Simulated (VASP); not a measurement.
OSZICAR of a VASP run on MnSb (NiAs type):

### OSZICAR
```
       N       E                     dE             d eps       ncg     rms          rms(c)
DAV:   1     0.261163399298E+03    0.26116E+03   -0.16753E+04  3640   0.111E+03
DAV:   2    -0.136206141553E+02   -0.27478E+03   -0.26454E+03  3232   0.334E+02
DAV:   3    -0.278032209932E+02   -0.14183E+02   -0.13770E+02  3706   0.828E+01
DAV:   4    -0.281251312821E+02   -0.32191E+00   -0.32053E+00  3524   0.119E+01
DAV:   5    -0.281311932675E+02   -0.60620E-02   -0.60610E-02  3604   0.197E+00    0.141E+01
DAV:   6    -0.297519474747E+02   -0.16208E+01   -0.34336E+01  3354   0.559E+01    0.223E+01
DAV:   7    -0.260285021921E+02    0.37234E+01   -0.13460E+01  3248   0.396E+01    0.624E+00
DAV:   8    -0.261882762464E+02   -0.15977E+00   -0.78422E-01  3282   0.481E+00    0.306E+00
DAV:   9    -0.261833245084E+02    0.49517E-02   -0.21142E-01  3404   0.373E+00    0.159E+00
DAV:  10    -0.261902587132E+02   -0.69342E-02   -0.21900E-02  3300   0.955E-01    0.992E-01
DAV:  11    -0.261933345728E+02   -0.30759E-02   -0.39654E-03  2806   0.550E-01    0.476E-01
DAV:  12    -0.261940549445E+02   -0.72037E-03   -0.22522E-03  2130   0.421E-01
   1 F= -.26194055E+02 E0= -.26193908E+02  d E =-.441562E-03  mag=     7.0720
```

**Question.** Which electronic solver shows in the log?

**Answer.** It is blocked Davidson (ALGO = Normal, or the opening steps of other solvers). The INCAR had ALGO = Normal.

**Question.** How was spin treated?

**Answer.** Collinear spin (ISPIN = 2): the summary line carries one mag value, 7.07 μB in the cell.

**Question.** Can the final energy be trusted as converged?

**Answer.** The run converged. It stopped with EDIFF = 1E-3, NELM = 100 (PBE GGA, plane waves, VASP's PBE PAW potentials (set 64)). The moments were started parallel, and other spin orders were not tried in this run.

The compound is MnSb in the NiAs type structure. The cell was not relaxed at this level. The run is one of a series of settings (EDIFF = 1E-3 against the base run), some of them coarse on purpose.
